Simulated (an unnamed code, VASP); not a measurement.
# GeSe2: VASP beside the unnamed code, part 2 of 2

Wanted: the spread between two codes on one cell, functional and k mesh. Of the first pair: The structure shown is the start of the unnamed-code relaxation below; VASP solves that cell, so the two are compared at the walk's first step.

VASP 6.6.1 and the unnamed code.

So far. Step 3 (VASP: single point, PBE, start cell, pair 1): The run ends at a pressure of -0.26 GPa, with forces up to 0.13 eV/Å.

## Step 6: VASP: single point, PBE, relaxed cell, pair 2

Level of this step: PBE; plane waves and PAW (Ge_d, Se) (VASP).

The same cell, functional, mesh and smearing now go to VASP, with its own data sets.

Contents of INCAR:

```
SYSTEM = GeSe2
PREC = Accurate
ENCUT = 410
EDIFF = 1E-06
NELM = 120
ISMEAR = 0
SIGMA = 0.1
LREAL = .FALSE.
ALGO = Normal
GGA = PE
NBANDS = 19
LORBIT = 11
LWAVE = .FALSE.
LCHARG = .FALSE.
ISIF = 2
LDIPOL = .TRUE.
IDIPOL = 3
DIPOL = 0.5 0.5 0.328
LVHAR = .TRUE.
LASPH = .TRUE.
GGA_COMPAT = .FALSE.
NELMDL = -8
KPAR = 2
```

Contents of POSCAR:

```
GeSe2
1.0
    3.5329731923      0.0000000000      0.0000000000
   -1.7664865961      3.0596445354      0.0000000000
    0.0000000000      0.0000000000     30.4600000000
Ge Se
1 2
Direct
    0.3333333333      0.6666666667      0.3282994091
    0.6666666667      0.3333333333      0.3836711088
    0.6666666667      0.3333333333      0.2729277093
```

Contents of KPOINTS:

```
Automatic mesh
0
Gamma
15 15 1
0 0 0
```

Potentials, in the order of the species: Ge_d and Se (PBE family, release 64).

Launch:

```bash
$ mpirun -np 2 vasp_std
```

Numbers of over 12 decimals in the logs are rounded to 6 here.

The log of the run:

```text
[... set-up lines as in an earlier step ...]
 entering main loop
       N       E                     dE             d eps       ncg     rms          rms(c)
DAV:   1     0.169144809740E+03    0.16914E+03   -0.99996E+03  1186   0.105E+03
DAV:   2     0.108467901512E+02   -0.15830E+03   -0.15410E+03  1379   0.221E+02
DAV:   3    -0.104902597316E+02   -0.21337E+02   -0.21130E+02  1431   0.989E+01
DAV:   4    -0.111504752796E+02   -0.66022E+00   -0.65828E+00  1351   0.225E+01
[...]
DAV:  20    -0.110322391988E+02   -0.51774E-05   -0.10701E-07  1041   0.171E-03    0.646E-04
DAV:  21    -0.110322414704E+02   -0.22716E-05   -0.30451E-08   958   0.129E-03    0.165E-04
DAV:  22    -0.110322424139E+02   -0.94355E-06   -0.34452E-08  1022   0.856E-04
   1 F= -.11032242E+02 E0= -.11029748E+02  d E =-.498942E-02
```

OUTCAR, selected parts (step 6):

```text
  Total       -0.0184651     -0.0184651     -0.0160684     -0.0000000      0.0000000      0.0000000
  in kB       -0.0898508     -0.0898508     -0.0781882     -0.0000000      0.0000000      0.0000000
  external PRESSURE =      -0.0859633 kB  Pullay stress =       0.0000000 kB

 POSITION                                       TOTAL-FORCE (eV/Angst)
 -----------------------------------------------------------------------------------
     -0.00000      2.03976     10.00000        -0.000000     -0.000000      0.000000
      1.76649      1.01988     11.68662         0.000000      0.000000      0.015123
      1.76649      1.01988      8.31338         0.000000     -0.000000     -0.015123
 -----------------------------------------------------------------------------------
    total drift:                                0.000001      0.000000      0.000440

  FREE ENERGIE OF THE ION-ELECTRON SYSTEM (eV)
  ---------------------------------------------------
  free  energy   TOTEN  =       -11.0322424139 eV

  energy  without entropy=      -11.0272529934  energy(sigma->0) =      -11.02974770

[... 1 part as in an earlier step ...]

[... 2 further parts left out ...]
[key lines of the parts left out:]
E-fermi :  -3.5644
```

The run ends at a pressure of -0.01 GPa, with forces up to 0.015 eV/Å.

## Step 7: Differences

What differs besides the data sets and the points named for the pairs above, as far as they apply: the data sets hold 46 valence electrons in the unnamed code (on its PAW soft_1 files) and 26 in VASP. Total energies have different zeros and are not compared.

The largest component of a force difference here is 15 meV/Å. Where the cell holds vacuum, a pressure given here is an average over it and none of the material.

## Step 8: unnamed code: relaxation, PBE

This run makes the geometry at which the two programs are then compared.

The structure compared here is the end of the unnamed-code relaxation.

Contents of input.yaml:

```yaml
crystal:
  lattice:
    - [3.5329731923, 0.0, 0.0]
    - [-1.7664865961, 3.0596445354, 0.0]
    - [0.0, 0.0, 30.46]
  atoms:
    - { symbol: Ge, position: [0.3333333333, 0.6666666667, 0.3282994091] }
    - { symbol: Se, position: [0.6666666667, 0.3333333333, 0.3836711088] }
    - { symbol: Se, position: [0.6666666667, 0.3333333333, 0.2729277093] }
  periodic: [true, true, false]
kpoints:
  mp_grid: { grid: [15, 15, 1] }
hamiltonian:
  xc: pbe
  pseudopotentials: { kind: paw, paw: { folder: soft_1 } }
scf:
  occupations: { method: methfessel_paxton, width: 0.2 }
output:
  forces: true
  stress: true
  eigenvalues: true
relax:
  adjacent_minimum: "off"
  f_tol: 0.001
  max_steps: 60
  cell: { stress_2d_tol: 0.002 }
```

Launch:

```bash
$ dft run input.yaml --threads 4 --pin off --max-ram 16384MiB --backend cpu --events-out ev --progress --plain --runs-dir out
```

The log of the run:

```text
[...]
Crystal: 3 atoms, lattice volume = 329.262 Å³
Basis set: ecut = 420 eV, 6371 PW (Γ), exchange–correlation on 48×48×432 points (8 copies of the dense FFT grid, shifted against one another)
Bands: 28, of which v1, the nominal top of the filled ones, is band 23 counted from 1 (22 counted from 0)
Symmetry: 12 space group operations
[...]
° read free of the cell's end (the report's vacuum.weakly_bound_levels)
--- Relaxed structure (5 steps of the walk, 4 accepted, 1 SCFs on fresh bases) ---
[...]
cell:  # Å, volume = 329.4779 Å³
    - [3.534133, -2.8877031625132568e-11, 0]
    - [-1.767066, 3.060649, 0]
    - [0, 0, 30.46]
  atoms:
    - { symbol: Ge, position: [0.333333, 0.666667, 0.328299] }
    - { symbol: Se, position: [0.666667, 0.333333, 0.383638] }
    - { symbol: Se, position: [0.666667, 0.333333, 0.272961] }
[key lines of the parts left out:]
SCF converged after 8 iterations
Free energy (F): -15232.675111 eV
Fermi energy:    -5.567642 eV
P = ½ c Tr σ = 0.0003 N/m
```

Run time: 42 s. Hardware: 4 threads of Arm Neoverse V1, shared host; peak memory 0.72 GiB.

## Step 9: VASP: single point, PBE, relaxed cell, pair 3

The same cell, functional, mesh and smearing now go to VASP, with its own data sets.

INCAR, as its differences from that of step 6:

```diff
@@ -5,4 +5,4 @@
 NELM = 120
-ISMEAR = 0
-SIGMA = 0.1
+ISMEAR = 1
+SIGMA = 0.2
 LREAL = .FALSE.
```

Contents of POSCAR:

```
GeSe2
1.0
    3.5341328992      0.0000000000      0.0000000000
   -1.7670664496      3.0606488711      0.0000000000
    0.0000000000      0.0000000000     30.4600000000
Ge Se
1 2
Direct
    0.3333333333      0.6666666667      0.3282994091
    0.6666666667      0.3333333333      0.3836375169
    0.6666666667      0.3333333333      0.2729613012
```

KPOINTS is that of step 6.

Launch:

```bash
$ mpirun -np 2 vasp_std
```

The log of the run:

```text
[... set-up lines as in an earlier step ...]
 entering main loop
       N       E                     dE             d eps       ncg     rms          rms(c)
DAV:   1     0.168607955800E+03    0.16861E+03   -0.10069E+04  1210   0.106E+03
DAV:   2     0.107592463765E+02   -0.15785E+03   -0.15268E+03  1382   0.221E+02
DAV:   3    -0.104546121857E+02   -0.21214E+02   -0.21047E+02  1382   0.988E+01
DAV:   4    -0.111445549565E+02   -0.68994E+00   -0.68912E+00  1394   0.231E+01
[...]
DAV:  20    -0.110257257197E+02   -0.53148E-05   -0.11123E-07  1038   0.173E-03    0.665E-04
DAV:  21    -0.110257277512E+02   -0.20315E-05   -0.25378E-08   940   0.125E-03    0.158E-04
DAV:  22    -0.110257287494E+02   -0.99825E-06   -0.36873E-08  1006   0.869E-04
   1 F= -.11025729E+02 E0= -.11027805E+02  d E =0.622807E-02
```

OUTCAR, selected parts (step 9):

```text
  Total       -0.0314249     -0.0314249     -0.0148847      0.0000000      0.0000000     -0.0000000
  in kB       -0.1528121     -0.1528121     -0.0723810      0.0000000      0.0000000     -0.0000000
  external PRESSURE =      -0.1260017 kB  Pullay stress =       0.0000000 kB

 POSITION                                       TOTAL-FORCE (eV/Angst)
 -----------------------------------------------------------------------------------
     -0.00000      2.04043     10.00000        -0.000000      0.000000      0.000000
      1.76707      1.02022     11.68560         0.000000      0.000000      0.015429
      1.76707      1.02022      8.31440         0.000000     -0.000000     -0.015429
 -----------------------------------------------------------------------------------
    total drift:                                0.000001      0.000000      0.000440

  FREE ENERGIE OF THE ION-ELECTRON SYSTEM (eV)
  ---------------------------------------------------
  free  energy   TOTEN  =       -11.0257287494 eV

  energy  without entropy=      -11.0319568173  energy(sigma->0) =      -11.02780477

[... 1 part as in an earlier step ...]

[... 2 further parts left out ...]
[key lines of the parts left out:]
E-fermi :  -3.5716
```

The run ends at a pressure of -0.01 GPa, with forces up to 0.015 eV/Å.

## Step 10: Comparison

What differs besides the data sets and the points named for the pairs above, as far as they apply: the data sets hold 46 valence electrons in the unnamed code (on its PAW soft_1 files) and 26 in VASP; the cutoff is 420 eV in the unnamed code and 410 eV in VASP. Total energies have different zeros and are not compared.

The largest component of a force difference here is 15 meV/Å. Where the cell holds vacuum, a pressure given here is an average over it and none of the material.

## Step 11: Outcome

| Property | Result |
| --- | --- |
| r.m.s. force difference (single point, PBE, start cell, pair 1) | 7.0 meV/Å |
| r.m.s. force difference (single point, PBE, relaxed cell, pair 2) | 7.1 meV/Å |
| r.m.s. force difference (single point, PBE, relaxed cell, pair 3) | 7.3 meV/Å |

The r.m.s. force difference is 7.3 meV/Å (single point, PBE, relaxed cell, pair 3), within the 12 meV/Å picked in this series as the mark of a large difference. The data sets hold unlike numbers of valence electrons (46 in the unnamed code and 26 in VASP), so part of the differences may come from the potentials. Such differences can come from data sets, numerical settings and the points named under the comparisons, not from the functional's error against experiment.

[Lines on the potential files, build, host, timing and source positions are cut from VASP's logs without a mark.]

[Logs are printed without paths, hosts, clocks, repeated set-up lines and the standing remarks that a program may print on its own settings, such as how far it seeks lower states.]

[Hosts, paths, dates, database ids (printed as entryN), source tags and the programs' standing remarks are cut or masked in the printed files.]

[VASP runs that did not converge can be left out without a line of their own.]
